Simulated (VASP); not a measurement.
Level of theory: PBE GGA with D3 dispersion (Becke-Johnson damping), VASP's PBE PAW potentials (set 64) (plane waves; VASP 6.6.1).

Input for VASP

**POSCAR**
```
BN bilayer
2.5081850
  1.0000000866   0.0000000000   0.0000000000
 -0.5000000433   0.8660256356   0.0000000000
  0.0000000000   0.0000000000   7.6810700954
B N
2 2
Cart
  0.5000005433   0.2886749232   3.1792758879
 -0.0000005000   0.5773507124   4.5017942076
 -0.0000005000   0.5773507124   3.1784082611
  0.5000005433   0.2886749232   4.5026618343
```

**KPOINTS**
```
Automatic mesh
0
Gamma
12 12 1
0 0 0
```

**INCAR**
```
# general
SYSTEM=BN bilayer
PREC  =Accurate
ENCUT =520
LREAL =.FALSE.
LASPH =.TRUE.
ISYM  =0

# electronic loop
EDIFF =1E-6
NELM  =100
ALGO  =Normal

# smearing
ISMEAR=0
SIGMA =0.05

# functional
GGA   =PE
IVDW  =12

# ions
ISIF  =2

# output
LWAVE =.FALSE.
LCHARG=.FALSE.
LORBIT=11
LVHAR =.TRUE.

# other
LDIPOL=.TRUE.
IDIPOL=3
DIPOL =0.5 0.5 0.5
EFIELD=0.1
```

File KPOINTS_OPT:
```
k-points along high-symmetry lines
15
Line-mode
Reciprocal
  0.000000   0.000000   0.000000 ! GAMMA
  0.500000   0.000000   0.000000 ! M

  0.500000   0.000000   0.000000 ! M
  0.333333   0.333333   0.000000 ! K

  0.333333   0.333333   0.000000 ! K
  0.000000   0.000000   0.000000 ! GAMMA
```

POTCAR, in this order: B N (PBE.64 set). Program: vasp_std.

Output of the run:

OUTCAR:
```
 ion  position               nearest neighbor table
   1  0.667  0.333  0.414-   3 1.45   3 1.45   3 1.45
   2  0.333  0.667  0.586-   4 1.45   4 1.45   4 1.45
   3  0.333  0.667  0.414-   1 1.45   1 1.45   1 1.45
   4  0.667  0.333  0.586-   2 1.45   2 1.45   2 1.45
 Subroutine IBZKPT returns following result:
 Found     74 irreducible k-points:

 Following reciprocal coordinates:
            Coordinates               Weight
  0.000000  0.000000  0.000000      1.000000
  0.083333  0.000000  0.000000      2.000000
  0.000000  0.083333  0.000000      2.000000
 -0.083333  0.083333  0.000000      2.000000
  0.166667  0.000000  0.000000      2.000000
  0.000000  0.166667  0.000000      2.000000
 -0.166667  0.166667  0.000000      2.000000
  0.250000  0.000000  0.000000      2.000000
  0.000000  0.250000  0.000000      2.000000
 -0.250000  0.250000  0.000000      2.000000
  0.333333  0.000000  0.000000      2.000000
  0.000000  0.333333  0.000000      2.000000
 -0.333333  0.333333  0.000000      2.000000
  0.416667  0.000000  0.000000      2.000000
  0.000000  0.416667  0.000000      2.000000
 -0.416667  0.416667  0.000000      2.000000
  0.500000  0.000000  0.000000      1.000000
  0.000000  0.500000  0.000000      1.000000
  0.500000  0.500000  0.000000      1.000000
  0.083333  0.083333  0.000000      2.000000
 -0.083333  0.166667  0.000000      2.000000
 -0.166667  0.083333  0.000000      2.000000
  0.166667  0.083333  0.000000      2.000000
 -0.083333  0.250000  0.000000      2.000000
 -0.250000  0.166667  0.000000      2.000000
 -0.166667  0.250000  0.000000      2.000000
  0.083333  0.166667  0.000000      2.000000
  0.250000 -0.083333  0.000000      2.000000
  0.250000  0.083333  0.000000      2.000000
 -0.083333  0.333333  0.000000      2.000000
...
```

**OSZICAR**
```
       N       E                     dE             d eps       ncg     rms          rms(c)
DAV:   1     0.127791126479E+03    0.12779E+03   -0.67757E+03  1784   0.106E+03
DAV:   2    -0.242990637117E+02   -0.15209E+03   -0.13810E+03  2992   0.240E+02
DAV:   3    -0.385262876692E+02   -0.14227E+02   -0.14117E+02  2300   0.905E+01
DAV:   4    -0.388566590018E+02   -0.33037E+00   -0.32979E+00  2260   0.166E+01
DAV:   5    -0.388644599290E+02   -0.78009E-02   -0.77986E-02  2304   0.230E+00    0.113E+01
DAV:   6    -0.356278114354E+02    0.32366E+01   -0.81622E+00  2192   0.233E+01    0.506E+00
DAV:   7    -0.353222432899E+02    0.30557E+00   -0.65652E-01  2320   0.639E+00    0.315E+00
DAV:   8    -0.351905750187E+02    0.13167E+00   -0.38434E-01  2252   0.463E+00    0.565E-01
DAV:   9    -0.351832788500E+02    0.72962E-02   -0.24914E-02  2180   0.134E+00    0.200E-01
DAV:  10    -0.351788488725E+02    0.44300E-02   -0.31957E-03  2320   0.443E-01    0.796E-02
DAV:  11    -0.351770527241E+02    0.17961E-02   -0.14068E-03  2324   0.301E-01    0.598E-02
DAV:  12    -0.351772863016E+02   -0.23358E-03   -0.98677E-04  2248   0.193E-01    0.282E-02
DAV:  13    -0.351776997135E+02   -0.41341E-03   -0.20690E-04  2132   0.105E-01    0.202E-02
DAV:  14    -0.351780429633E+02   -0.34325E-03   -0.59638E-05  2188   0.582E-02    0.554E-03
DAV:  15    -0.351781727903E+02   -0.12983E-03   -0.80780E-06  2116   0.202E-02    0.426E-03
DAV:  16    -0.351783556316E+02   -0.18284E-03   -0.29460E-05  2120   0.260E-02    0.341E-03
DAV:  17    -0.351784001819E+02   -0.44550E-04   -0.22427E-06  2240   0.934E-03    0.181E-03
DAV:  18    -0.351784290834E+02   -0.28902E-04   -0.11253E-06  1960   0.569E-03    0.753E-04
DAV:  19    -0.351784381233E+02   -0.90398E-05   -0.16392E-07  1676   0.275E-03    0.691E-04
DAV:  20    -0.351784408679E+02   -0.27446E-05   -0.75677E-08  1552   0.147E-03    0.281E-04
DAV:  21    -0.351784412723E+02   -0.40440E-06   -0.18851E-08  1580   0.984E-04
   1 F= -.35603265E+02 E0= -.35603265E+02  d E =-.521905E-15
       N       E                     dE             ncg
```

### OUTCAR
```
------------------------ aborting loop because EDIFF is reached ----------------------------------------
 Edisp (eV)   -0.42482
  FORCE on cell =-STRESS in cart. coord.  units (eV):
  Direction    XX          YY          ZZ          XY          YZ          ZX
  --------------------------------------------------------------------------------------
  Total      -0.00456    -0.00452    -0.00359     0.00006     0.00000    -0.00000
  in kB      -0.06956    -0.06896    -0.05478     0.00092     0.00000    -0.00001
  external pressure =       -0.06 kB  Pullay stress =        0.00 kB
  volume of cell :      104.96
      direct lattice vectors                 reciprocal lattice vectors
     2.508185217  0.000000000  0.000000000     0.398694639  0.230186416  0.000000000
    -1.254092609  2.172152509  0.000000000     0.000000000  0.460372831  0.000000000
     0.000000000  0.000000000 19.265544797     0.000000000  0.000000000  0.051906137
  FREE ENERGIE OF THE ION-ELECTRON SYSTEM (eV)
  ---------------------------------------------------
  free  energy   TOTEN  =       -35.6032646161 eV

  energy  without entropy=      -35.6032646161  energy(sigma->0) =      -35.60326462

 total charge

# of ion       s       p       d       tot
------------------------------------------
    1        0.742   1.420   0.000   2.162
    2        0.742   1.420   0.000   2.162
    3        1.225   2.793   0.000   4.017
    4        1.225   2.793   0.000   4.017
--------------------------------------------------
tot          3.934   8.425   0.000  12.359
```
(Selected blocks of OUTCAR.)

The cell holds a wide vacuum, so values per volume refer to the whole cell. The sign of EFIELD follows VASP, where electrons move along the field's direction.

The cell is a sheet with vacuum, built from a generated structure.
